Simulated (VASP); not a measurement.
VASP runs on ZrSe$_{2}$ (space group P-3m1) share one base input (PBE GGA, plane waves, VASP's PBE PAW potentials (set 64)) and change the settings named in each case.

### KPOINTS
```
kpoints
0
G
8 8 4
```

### INCAR
```
SYSTEM=ZrSe2
ISIF=2   # forces and stress, cell fixed
ENCUT=300   # plane-wave cut-off (eV)
LWAVE=F
GGA=PE   # PBE
ALGO=Normal
LASPH=T
NELM=100   # most electronic steps
PREC=Accurate
SIGMA=0.05   # width (eV)
EDIFF=1E-6   # SCF stop (eV)
LCHARG=F
LMAXMIX=4   # l cut-off of mixed one-centre charges
LREAL=F   # projection in real space or not
ISMEAR=-1   # Fermi-Dirac
```

File POSCAR:
```
ZrSe2
1
    3.7429300000     0.0000000000     0.0000000000
   -1.8714650000     3.2414730000     0.0000000000
    0.0000000000     0.0000000000     6.2853520000
Zr Se
1 2
Direct
  0.0000000000   0.0000000000   0.0000000000
  0.6666670000   0.3333330000   0.7558800000
  0.3333330000   0.6666670000   0.2441200000
```

POTCAR, in this order: Zr_sv Se (PBE.64 set). Program: vasp_std.

```
change                                                                                                                          E(σ→0) (eV/atom)  pressure (GPa)  −TS (eV)
------------------------------------------------------------------------------------------------------------------------------  ----------------  --------------  --------
base run                                                                                                                                 -6.5025            5.07   -0.0005
GGA = PS                                                                                                                                 -6.9246            1.90   -0.0008
GGA_COMPAT = .FALSE., LNONCOLLINEAR = .TRUE., LSORBIT = .TRUE., MAGMOM = 0.0 0.0 0.0 0.0 0.0 0.0 0.0 0.0 0.0, program vasp_ncl           -6.5387            5.07   -0.0011
KPOINTS 3×3×2 Γ-centred mesh                                                                                                             -6.4123            6.04   -0.0015
LDAU = .TRUE., LDAUJ = 0 0, LDAUL = 2 -1, LDAUTYPE = 2, LDAUU = 8.0 0                                                                    -5.0270           12.40    0.0000
```
 Energies of different potentials or functionals have different zeros.  At 300 eV the pressure can carry a Pulay error.

Left out are runs that ran out of time, are held back, or changed the cell or the kind of run, fixed moments of cells without a moment, rows past the twelfth, gaps on odd meshes, pressures of charged cells and columns that move by less than the noise.

The structure comes from a computed database's ZrSe2 entry; how it stands against other phases isn't given here. The cell was not relaxed at this level, its lattice was scaled by up to 2.5 %.
